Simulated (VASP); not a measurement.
**free-standing triangular V monolayer, spacing 2.841 A: a series over U**

Aim: follow the moments and the gap of free-standing triangular V monolayer, spacing 2.841 A as U grows.

Program: VASP 6.6.1. Level of theory: PBE, spin-polarised from an antiferromagnetic start; plane waves and PAW (V_sv), in the first sound run; inputs show where later runs differ. Results are calculated unless marked as measured.

## 1. The starting structure

The cell holds 2 atoms: 2 V. Its edges and angles: a = 5.682 Å, b = 2.841 Å, c = 14.000 Å, α = 90.0°, β = 90.0°, γ = 120.0°. It derives from V (free-standing triangular V monolayer, spacing 2.841 A), repeated 2×1×1. model lattice. Vacuum lies along c.

## 2. Series over U, start order fm, U 0

U penalises partly filled orbitals; repeating the run over U shows how far moments and gap depend on it.

Contents of INCAR:

```
SYSTEM = V
PREC = Normal
ENCUT = 350
EDIFF = 1E-06
NELM = 150
ISMEAR = 0
SIGMA = 0.05
LREAL = .FALSE.
ALGO = Normal
GGA = PE
NBANDS = 26
ISPIN = 2
MAGMOM = 2 2
LMAXMIX = 4
LORBIT = 11
LWAVE = .FALSE.
LCHARG = .FALSE.
KPAR = 2
AMIX = 0.2
BMIX = 1E-04
AMIX_MAG = 0.8
BMIX_MAG = 1E-04
NEDOS = 1200
LASPH = .TRUE.
```

Contents of POSCAR:

```
V
1.0
    5.6820000000      0.0000000000      0.0000000000
   -1.4205000000      2.4603780000      0.0000000000
    0.0000000000      0.0000000000     14.0000000000
V
2
Direct
    0.0000000000      0.0000000000      0.5000000000
    0.5000000000      0.0000000000      0.5000000000
```

Contents of KPOINTS:

```
Automatic mesh
0
Gamma
9 9 1
0 0 0
```

PAW data sets: V_sv (PBE family, release 64).

Run with:

```console
> mpirun -np 2 vasp_std
```

Output:

```text
[banner, memory and clock lines left out]
running    2 mpi-ranks, on    1 nodes
[...]
LDA part: xc-table for (Slater+PW92), standard interpolation
 POSCAR, INCAR and KPOINTS ok, starting setup
[...]
entering main loop
       N       E                     dE             d eps       ncg     rms          rms(c)
DAV:   1     0.168736583310E+03    0.16874E+03   -0.13842E+04  3464   0.596E+02
DAV:   2    -0.100945935882E+02   -0.17883E+03   -0.17457E+03  2852   0.239E+02
DAV:   3    -0.141143964217E+02   -0.40198E+01   -0.39197E+01  3188   0.402E+01
DAV:   4    -0.141518978789E+02   -0.37501E-01   -0.37398E-01  2806   0.399E+00
[...]
DAV:   8    -0.125565842009E+02    0.61548E-01   -0.14819E-01  2790   0.210E+00    0.111E+00
DAV:   9    -0.125587667056E+02   -0.21825E-02   -0.38854E-02  2720   0.799E-01    0.653E-01
DAV:  10    -0.125654384190E+02   -0.66717E-02   -0.83218E-03  2652   0.677E-01    0.336E-01
[... 130 further cycles ...]
DAV: 141    -0.125654548140E+02   -0.57676E-03   -0.11127E-04  2630   0.762E-02    0.845E-02
DAV: 142    -0.125654376813E+02    0.17133E-04   -0.99102E-06  2408   0.209E-02    0.850E-02
DAV: 143    -0.125653991809E+02    0.38500E-04   -0.26826E-06  2476   0.110E-02    0.853E-02
DAV: 144    -0.125653107431E+02    0.88438E-04   -0.28908E-06  2442   0.127E-02    0.844E-02
[...]
DAV: 148    -0.125652293434E+02   -0.54441E-05   -0.63301E-07  2004   0.544E-03    0.845E-02
DAV: 149    -0.125652162721E+02    0.13071E-04   -0.44862E-07  1892   0.385E-03    0.851E-02
DAV: 150    -0.125653269513E+02   -0.11068E-03   -0.48515E-06  2596   0.166E-02
|                                                                             |
|           W    W    AA    RRRRR   N    N  II  N    N   GGGG   !!!           |
|           W    W   A  A   R    R  NN   N  II  NN   N  G    G  !!!           |
|           W    W  A    A  R    R  N N  N  II  N N  N  G       !!!           |
|           W WW W  AAAAAA  RRRRR   N  N N  II  N  N N  G  GGG   !            |
|           WW  WW  A    A  R   R   N   NN  II  N   NN  G    G                |
|           W    W  A    A  R    R  N    N  II  N    N   GGGG   !!!           |
|                                                                             |
|     The electronic self-consistency was not achieved in the given           |
|     number of steps (NELM). The forces and other quantities evaluated       |
|     might not be reliable so examine the results carefully. If you find     |
|     spurious results, we suggest increasing NELM, if you were close to      |
|     convergence or switching to a different ALGO or adjusting the           |
|     density mixing parameters otherwise.                                    |
|                                                                             |

   1 F= -.12565327E+02 E0= -.12561693E+02  d E =-.726872E-02  mag=     3.2152
```

Run time: 6.1 min. Hardware: 2 MPI ranks of AMD EPYC 7R43, shared host; peak memory 0.41 GiB.

Lines that name or quote the potential files are left out of all logs, and their timing lines are given in words.

Parts of OUTCAR (step 2):

```text
 spin component 1
 k-point     1 :       0.0000    0.0000    0.0000
  band No.  band energies     occupation
    ...
     10      -4.5660      1.00000
     11      -3.4784      1.00000
     12      -3.3384      1.00000
     13      -2.3742      0.99677
     14      -2.3674      0.99431
     15      -2.1328      0.00002
     16      -2.0687      0.00000
     17      -1.4691      0.00000
     18      -1.0703      0.00000
     19      -1.0361      0.00000
    ...

 k-point     2 :       0.1111    0.0000    0.0000
  band No.  band energies     occupation
    ...
     10      -4.5529      1.00000
     11      -3.4515      1.00000
     12      -3.3040      1.00000
     13      -2.4150      0.99995
     14      -2.3212      0.88943
     15      -2.2153      0.03818
     16      -2.1113      0.00000
     17      -1.4575      0.00000
     18      -1.0828      0.00000
     19      -1.0099      0.00000
    ...

  Total       -6.8343383     -6.7995910     -0.1909509     -0.0300912      0.0000000      0.0000000
  in kB      -55.9468905    -55.6624443     -1.5631521     -0.2463309      0.0000000      0.0000000
  external PRESSURE =     -37.7241623 kB  Pullay stress =       0.0000000 kB

 POSITION                                       TOTAL-FORCE (eV/Angst)
 -----------------------------------------------------------------------------------
      0.00000      0.00000      7.00000         0.000000      0.000000     -0.000000
      2.84100      0.00000      7.00000        -0.000000     -0.000000      0.000000
 -----------------------------------------------------------------------------------
    total drift:                                0.000000      0.000000      0.000000

  FREE ENERGIE OF THE ION-ELECTRON SYSTEM (eV)
  ---------------------------------------------------
  free  energy   TOTEN  =       -12.5653269513 eV

  energy  without entropy=      -12.5580582321  energy(sigma->0) =      -12.56169259

 magnetization (x)
# of ion       s       p       d       tot
------------------------------------------
    1        0.019   0.051   1.116   1.186
    2        0.019   0.051   1.116   1.186
--------------------------------------------------
tot          0.038   0.102   2.232   2.372

[... 24 further parts left out ...]
[key lines of the parts left out:]
E-fermi :  -2.2779
```

The electronic loop did not meet EDIFF within NELM cycles, so this run is left out of the comparison.

## 3. Series over U, start order AFM, U 0

This step: PBE, spin-polarised from an antiferromagnetic start; plane waves and PAW (V_sv) (VASP 6.6.1).

Edit INCAR of step 2 so:

```diff
@@ -10,5 +10,5 @@
 GGA = PE
-NBANDS = 26
+NBANDS = 20
 ISPIN = 2
-MAGMOM = 2 2
+MAGMOM = 2 -2
 LMAXMIX = 4
```

POSCAR is that of step 2.

KPOINTS is that of step 2.

Run with:

```console
> mpirun -np 2 vasp_std
```

Output:

```text
[... set-up lines as in an earlier step ...]
 entering main loop
       N       E                     dE             d eps       ncg     rms          rms(c)
DAV:   1     0.169271647527E+03    0.16927E+03   -0.13985E+04  2888   0.771E+02
DAV:   2    -0.920052752409E+01   -0.17847E+03   -0.17581E+03  2216   0.305E+02
DAV:   3    -0.141852575726E+02   -0.49847E+01   -0.47330E+01  2568   0.531E+01
DAV:   4    -0.143084627601E+02   -0.12321E+00   -0.12236E+00  2376   0.670E+00
DAV:   5    -0.143108890725E+02   -0.24263E-02   -0.24244E-02  2476   0.902E-01    0.141E+01
DAV:   6    -0.131531998695E+02    0.11577E+01   -0.73086E+00  2416   0.178E+01    0.448E+00
DAV:   7    -0.129474374812E+02    0.20576E+00   -0.55225E-01  2232   0.384E+00    0.336E+00
DAV:   8    -0.130172965730E+02   -0.69859E-01   -0.31656E-01  2688   0.199E+00    0.297E+00
DAV:   9    -0.131077327438E+02   -0.90436E-01   -0.92233E-01  2500   0.418E+00    0.101E+00
DAV:  10    -0.131206377994E+02   -0.12905E-01   -0.43654E-02  2200   0.155E+00    0.751E-01
DAV:  11    -0.131194128323E+02    0.12250E-02   -0.20103E-02  2468   0.768E-01    0.403E-01
DAV:  12    -0.131215187909E+02   -0.21060E-02   -0.26274E-03  2372   0.364E-01    0.213E-01
DAV:  13    -0.131226339934E+02   -0.11152E-02   -0.98185E-04  2228   0.270E-01    0.126E-01
DAV:  14    -0.131228770785E+02   -0.24309E-03   -0.12071E-03  2548   0.193E-01    0.925E-02
DAV:  15    -0.131230276411E+02   -0.15056E-03   -0.31926E-04  2488   0.128E-01    0.185E-02
DAV:  16    -0.131230289665E+02   -0.13254E-05   -0.10720E-05  2396   0.271E-02    0.111E-02
DAV:  17    -0.131230297167E+02   -0.75016E-06   -0.64453E-06  2056   0.217E-02
   1 F= -.13123030E+02 E0= -.13119441E+02  d E =-.717792E-02  mag=     0.0000
```

Elapsed: 49 s, on 2 MPI ranks; peak memory 0.38 GiB; 96 s of CPU time.

OUTCAR, selected parts (step 3):

```text
The static configuration has the point symmetry D_2h.

 Found     25 irreducible k-points:

   k-points           NKPTS =     25   k-points in BZ     NKDIM =     25   number of bands    NBANDS=     20

   NELECT =      26.0000    total number of electrons

 E-fermi :  -2.1684

 spin component 1
 k-point     1 :       0.0000    0.0000    0.0000
  band No.  band energies     occupation
    ...
      8     -38.3381      1.00000
      9      -6.4115      1.00000
     10      -4.1246      1.00000
     11      -3.0141      1.00000
     12      -2.6990      1.00000
     13      -1.7681      0.00000
     14      -1.7329      0.00000
     15      -1.4871      0.00000
     16      -1.0786      0.00000
     17      -0.3388      0.00000
    ...

 k-point     2 :       0.1111    0.0000    0.0000
  band No.  band energies     occupation
    ...
      8     -38.3402      1.00000
      9      -6.3250      1.00000
     10      -4.1089      1.00000
     11      -3.0054      1.00000
     12      -2.6777      1.00000
     13      -1.7297      0.00000
     14      -1.7296      0.00000
     15      -1.4854      0.00000
     16      -1.1951      0.00000
     17      -0.5387      0.00000
    ...

 k-point     3 :       0.2222    0.0000    0.0000
  band No.  band energies     occupation
    ...
      8     -38.3456      1.00000
      9      -6.0761      1.00000
     10      -4.0735      1.00000
     11      -2.9822      1.00000
     12      -2.6257      1.00000
     13      -1.7254      0.00000
     14      -1.6739      0.00000
     15      -1.6242      0.00000
     16      -1.4809      0.00000
     17      -0.8919      0.00000
    ...

 k-point     4 :       0.3333    0.0000    0.0000
  band No.  band energies     occupation
    ...
      9      -5.7077      1.00000
     10      -4.0576      1.00000
     11      -2.9543      1.00000
     12      -2.6271      1.00000
     13      -2.3026      0.99993
     14      -1.7274      0.00000
     15      -1.4859      0.00000
     16      -1.4757      0.00000
     17      -1.0828      0.00000
     18      -0.4448      0.00000
    ...

  Total       -3.6233548     -3.8752926     -0.1369430      0.2181850      0.0000000      0.0000000
  in kB      -29.6613114    -31.7237111     -1.1210352      1.7860943      0.0000000      0.0000000
  external PRESSURE =     -20.8353526 kB  Pullay stress =       0.0000000 kB

 POSITION                                       TOTAL-FORCE (eV/Angst)
 -----------------------------------------------------------------------------------
      0.00000      0.00000      7.00000        -0.000000      0.000000     -0.000000
      2.84100      0.00000      7.00000         0.000000     -0.000000      0.000000
 -----------------------------------------------------------------------------------
    total drift:                                0.000000     -0.000000      0.000000

  FREE ENERGIE OF THE ION-ELECTRON SYSTEM (eV)
  ---------------------------------------------------
  free  energy   TOTEN  =       -13.1230297167 eV

  energy  without entropy=      -13.1158517948  energy(sigma->0) =      -13.11944076

 total charge
# of ion       s       p       d       tot
------------------------------------------
    1        2.291   6.063   2.992  11.346
    2        2.291   6.063   2.992  11.346
--------------------------------------------------
tot          4.581  12.127   5.985  22.693

 magnetization (x)
# of ion       s       p       d       tot
------------------------------------------
    1        0.059   0.022   2.337   2.418
    2       -0.059  -0.022  -2.337  -2.418
--------------------------------------------------
tot          0.000   0.000   0.000   0.000

[... 7 parts as in an earlier step ...]

[... 4 further parts left out ...]
```

The magnetic state follows from one typed start and may not be the lowest.

Numbers from this step:

```yaml
electronic_cycles: 17
electrons: 26
free_energy_toten: -13.12 eV
energy_at_zero_smearing: -13.12 eV
fermi_energy: -2.168 eV
metallic: yes
```

Spin moment in the PAW sphere by atom:

| atom | spin moment in the PAW sphere (μB) |
| --- | --- |
| V1 | 2.42 |
| V2 | -2.42 |

Energy at zero smearing: -13.11944 eV.

## 4. Series over U, start order fm, U 2

This step: PBE, DFT+U (V d 2 eV), spin-polarised from a ferromagnetic start; plane waves and PAW (V_sv) (VASP 6.6.1).

Edit INCAR of step 3 so:

```diff
@@ -12,3 +12,10 @@
 ISPIN = 2
-MAGMOM = 2 -2
+MAGMOM = 2 2
+LDAU = .TRUE.
+LDAUTYPE = 2
+LDAUL = 2
+LDAUU = 2
+LDAUJ = 0
+LDAUPRINT = 1
+LASPH = .TRUE.
 LMAXMIX = 4
@@ -23,2 +30 @@
 NEDOS = 1200
-LASPH = .TRUE.
```

POSCAR is that of step 3.

KPOINTS is that of step 3.

Run with:

```console
> mpirun -np 2 vasp_std
```

Output:

```text
[... set-up lines as in an earlier step ...]
 entering main loop
       N       E                     dE             d eps       ncg     rms          rms(c)
DAV:   1     0.170516975675E+03    0.17052E+03   -0.14031E+04  2928   0.773E+02
DAV:   2    -0.538209065310E+01   -0.17590E+03   -0.17284E+03  2180   0.303E+02
DAV:   3    -0.104376652538E+02   -0.50556E+01   -0.47055E+01  2604   0.515E+01
DAV:   4    -0.105680546121E+02   -0.13039E+00   -0.12740E+00  2356   0.670E+00
[...]
DAV:  26    -0.102235442988E+02   -0.33481E-04   -0.78884E-06  1900   0.208E-02    0.167E-02
DAV:  27    -0.102235510099E+02   -0.67111E-05   -0.54989E-06  1752   0.145E-02    0.347E-03
DAV:  28    -0.102235501984E+02    0.81149E-06   -0.43037E-07  1104   0.750E-03
   1 F= -.10223550E+02 E0= -.10221736E+02  d E =-.362743E-02  mag=     6.9785
```

It took 81 s on 2 MPI ranks; peak memory 0.39 GiB.

OUTCAR, selected parts (step 4):

```text
  Total       -0.7649417     -0.8510996     -0.1731027      0.0746150      0.0000000      0.0000000
  in kB       -6.2619243     -6.9672255     -1.4170436      0.6108096      0.0000000      0.0000000
  external PRESSURE =      -4.8820645 kB  Pullay stress =       0.0000000 kB

 POSITION                                       TOTAL-FORCE (eV/Angst)
 -----------------------------------------------------------------------------------
      0.00000      0.00000      7.00000        -0.000000     -0.000000     -0.000000
      2.84100      0.00000      7.00000         0.000000      0.000000      0.000000
 -----------------------------------------------------------------------------------
    total drift:                                0.000000      0.000000      0.000000

  FREE ENERGIE OF THE ION-ELECTRON SYSTEM (eV)
  ---------------------------------------------------
  free  energy   TOTEN  =       -10.2235501984 eV

  energy  without entropy=      -10.2199227677  energy(sigma->0) =      -10.22173648

 magnetization (x)
# of ion       s       p       d       tot
------------------------------------------
    1        0.033   0.083   2.564   2.680
    2        0.033   0.083   2.564   2.680
--------------------------------------------------
tot          0.065   0.166   5.128   5.360

[... 2 parts as in an earlier step ...]

[... 1 further part left out ...]
[key lines of the parts left out:]
E-fermi :  -2.0836
```

A U on the itinerant d states of such a compound is hard to justify; it moves the bands at the Fermi level and favours large moments.

Energy at zero smearing: -10.22174 eV.

## 5. Series over U, start order AFM, U 2

This step: PBE, DFT+U (V d 2 eV), spin-polarised from an antiferromagnetic start; plane waves and PAW (V_sv) (VASP 6.6.1).

Edit INCAR of step 4 so:

```diff
@@ -12,3 +12,3 @@
 ISPIN = 2
-MAGMOM = 2 2
+MAGMOM = 2 -2
 LDAU = .TRUE.
```

POSCAR is that of step 4.

KPOINTS is that of step 4.

Run with:

```console
> mpirun -np 2 vasp_std
```

Output:

```text
[... set-up lines as in an earlier step ...]
 entering main loop
       N       E                     dE             d eps       ncg     rms          rms(c)
DAV:   1     0.172742706181E+03    0.17274E+03   -0.13972E+04  2888   0.771E+02
DAV:   2    -0.561562979015E+01   -0.17836E+03   -0.17571E+03  2216   0.304E+02
DAV:   3    -0.105973283274E+02   -0.49817E+01   -0.47318E+01  2552   0.529E+01
DAV:   4    -0.107218796707E+02   -0.12455E+00   -0.12361E+00  2428   0.671E+00
[...]
DAV:  17    -0.103812591783E+02   -0.38773E-04   -0.72384E-05  2444   0.476E-02    0.935E-03
DAV:  18    -0.103812615066E+02   -0.23283E-05   -0.47664E-06  1952   0.138E-02    0.499E-03
DAV:  19    -0.103812616251E+02   -0.11854E-06   -0.58833E-07  1240   0.575E-03
   1 F= -.10381262E+02 E0= -.10379139E+02  d E =-.424476E-02  mag=     0.0000
```

The job ended after 57 s (2 MPI ranks; peak memory 0.37 GiB).

OUTCAR, selected parts (step 5):

```text
  Total       -0.9602217     -1.7810655     -0.1575093      0.7108718      0.0000000      0.0000000
  in kB       -7.8605148    -14.5800623     -1.2893943      5.8193002      0.0000000      0.0000000
  external PRESSURE =      -7.9099905 kB  Pullay stress =       0.0000000 kB

 POSITION                                       TOTAL-FORCE (eV/Angst)
 -----------------------------------------------------------------------------------
      0.00000      0.00000      7.00000        -0.000000     -0.000000      0.000000
      2.84100      0.00000      7.00000         0.000000      0.000000      0.000000
 -----------------------------------------------------------------------------------
    total drift:                                0.000000      0.000000      0.000000

  FREE ENERGIE OF THE ION-ELECTRON SYSTEM (eV)
  ---------------------------------------------------
  free  energy   TOTEN  =       -10.3812616251 eV

  energy  without entropy=      -10.3770168638  energy(sigma->0) =      -10.37913924

 magnetization (x)
# of ion       s       p       d       tot
------------------------------------------
    1        0.061   0.026   2.653   2.740
    2       -0.061  -0.026  -2.653  -2.740
--------------------------------------------------
tot          0.000   0.000   0.000   0.000

[... 2 parts as in an earlier step ...]

[... 1 further part left out ...]
[key lines of the parts left out:]
E-fermi :  -1.8898
```

Energy at zero smearing: -10.37914 eV.

## 6. Series over U, start order fm, U 4

This step: PBE, DFT+U (V d 4 eV), spin-polarised from a ferromagnetic start; plane waves and PAW (V_sv) (VASP 6.6.1).

Edit INCAR of step 5 so:

```diff
@@ -10,5 +10,5 @@
 GGA = PE
-NBANDS = 20
+NBANDS = 26
 ISPIN = 2
-MAGMOM = 2 -2
+MAGMOM = 2 2
 LDAU = .TRUE.
@@ -16,3 +16,3 @@
 LDAUL = 2
-LDAUU = 2
+LDAUU = 4
 LDAUJ = 0
```

POSCAR is that of step 5.

KPOINTS is that of step 5.

Run with:

```console
> mpirun -np 2 vasp_std
```

Output:

```text
[... set-up lines as in an earlier step ...]
 entering main loop
       N       E                     dE             d eps       ncg     rms          rms(c)
DAV:   1     0.175401026931E+03    0.17540E+03   -0.13818E+04  3464   0.596E+02
DAV:   2    -0.298810770726E+01   -0.17839E+03   -0.17411E+03  2862   0.238E+02
DAV:   3    -0.704847250681E+01   -0.40604E+01   -0.39643E+01  3192   0.401E+01
DAV:   4    -0.708761356181E+01   -0.39141E-01   -0.39051E-01  2830   0.407E+00
[...]
DAV:  44    -0.793209676391E+01   -0.13020E-04   -0.66015E-05  2616   0.660E-02    0.119E-02
DAV:  45    -0.793212549160E+01   -0.28728E-04   -0.13041E-05  2668   0.312E-02    0.615E-03
DAV:  46    -0.793212606002E+01   -0.56841E-06   -0.58695E-06  2348   0.179E-02
   1 F= -.79321261E+01 E0= -.79317322E+01  d E =-.787767E-03  mag=     7.9998
```

Elapsed: 2.3 min, on 2 MPI ranks; peak memory 0.41 GiB.

From OUTCAR (step 6):

```text
  Total        1.3990335      1.3622546     -0.2024840      0.0318512      0.0000000      0.0000000
  in kB       11.4526920     11.1516153     -1.6575639      0.2607387      0.0000000      0.0000000
  external PRESSURE =       6.9822478 kB  Pullay stress =       0.0000000 kB

 POSITION                                       TOTAL-FORCE (eV/Angst)
 -----------------------------------------------------------------------------------
      0.00000      0.00000      7.00000         0.000000     -0.000000      0.000000
      2.84100      0.00000      7.00000        -0.000000      0.000000      0.000000
 -----------------------------------------------------------------------------------
    total drift:                                0.000000      0.000000      0.000000

  FREE ENERGIE OF THE ION-ELECTRON SYSTEM (eV)
  ---------------------------------------------------
  free  energy   TOTEN  =        -7.9321260600 eV

  energy  without entropy=       -7.9313382929  energy(sigma->0) =       -7.93173218

 magnetization (x)
# of ion       s       p       d       tot
------------------------------------------
    1        0.048   0.097   2.930   3.075
    2        0.048   0.097   2.930   3.075
--------------------------------------------------
tot          0.096   0.193   5.860   6.149

[... 2 parts as in an earlier step ...]

[... 1 further part left out ...]
[key lines of the parts left out:]
E-fermi :  -1.8122
```

Energy at zero smearing: -7.93173 eV.

(Part 1 of 2 ends here.)

[Lines on the potential files, build, host, timing and source positions are cut from VASP's logs without a mark.]

[Logs are printed without paths, hosts, clocks, repeated set-up lines and the standing remarks that a program may print on its own settings, such as how far it seeks lower states.]

[Hosts, paths, dates, database ids (printed as entryN), source tags and the programs' standing remarks are cut or masked in the printed files.]

[Runs that stopped without an error message from VASP are left out.]

[In band tables of VASP the shares of atoms and orbitals are scaled to a sum of 1 inside the atoms' spheres.]
